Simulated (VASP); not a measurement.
An input for Quantum ESPRESSO's pw.x (written as the equivalent of a VASP run, and not itself run):

```
&CONTROL
  calculation = 'scf'
  pseudo_dir = './pseudo'
  outdir = './out'
  tprnfor = .true.
  tstress = .true.
/
&SYSTEM
  ibrav = 0
  nat = 2
  ntyp = 2
  ecutwfc = 90
  occupations = 'smearing'
  smearing = 'methfessel-paxton'
  degauss = 0.00735
  input_dft = 'pbe'
  nspin = 2
  starting_magnetization(1) = 0.29
  starting_magnetization(2) = 0.03
/
&ELECTRONS
  conv_thr = 7.3e-09
  electron_maxstep = 100
/
ATOMIC_SPECIES
  Fe 55.845 Fe.upf
  Pt 195.084 Pt.upf
CELL_PARAMETERS angstrom
     2.7279413    0.0000000    0.0272794
     0.0000000    2.7279413    0.0000000
     0.0375704    0.0000000    3.7570430
ATOMIC_POSITIONS crystal
  Fe   0.0000000  0.0000000  0.0000000
  Pt   0.5000000  0.5000000  0.5000000
K_POINTS automatic
  12 12 10 0 0 0
```

Question: Write the VASP files for the same calculation (PBE).

Answer: Several could match; the one computed here: 
### INCAR
```
! general
SYSTEM  = FePt
PREC    = Accurate
ENCUT   = 480   ! plane-wave cut-off (eV)
LREAL   = .FALSE.   ! projection in real space or not
LASPH   = .TRUE.   ! aspherical one-centre terms

! electronic loop
EDIFF   = 1E-7
NELM    = 100   ! most electronic steps
ALGO    = Normal
LMAXMIX = 6

! smearing
ISMEAR  = 1
SIGMA   = 0.1

! functional
GGA     = PE

! spin
ISPIN   = 2   ! spin-polarised
MAGMOM  = 2.9 0.3

! ions
ISIF    = 2

! output
LWAVE   = .FALSE.
LCHARG  = .FALSE.
LORBIT  = 10
```

File POSCAR:
```
FePt
1
    2.7279413155     0.0000000000     0.0272794132
    0.0000000000     2.7279413155     0.0000000000
    0.0375704302     0.0000000000     3.7570430167
Fe Pt
1 1
Direct
  0.0000000000   0.0000000000   0.0000000000
  0.5000000000   0.5000000000   0.5000000000
```

KPOINTS:
```
Automatic
0
gamma
  12 12 10
```

POTCAR, in this order: Fe Pt (PBE.64 set). Program: vasp_std.

The two are equivalent in intent, not identical: the potentials are each code's own (VASP's PAW set, PseudoDojo norm-conserving files in pw.x), so ENCUT and ecutwfc are chosen apart and not converted; conv_thr bounds pw.x's estimated SCF error, while EDIFF bounds the energy change between steps; starting_magnetization is a fraction of the valence charge and MAGMOM a moment in μB, so they match only roughly.

The compound is FePt in the L1_0 structure. This cell was strained or had an atom moved on purpose.
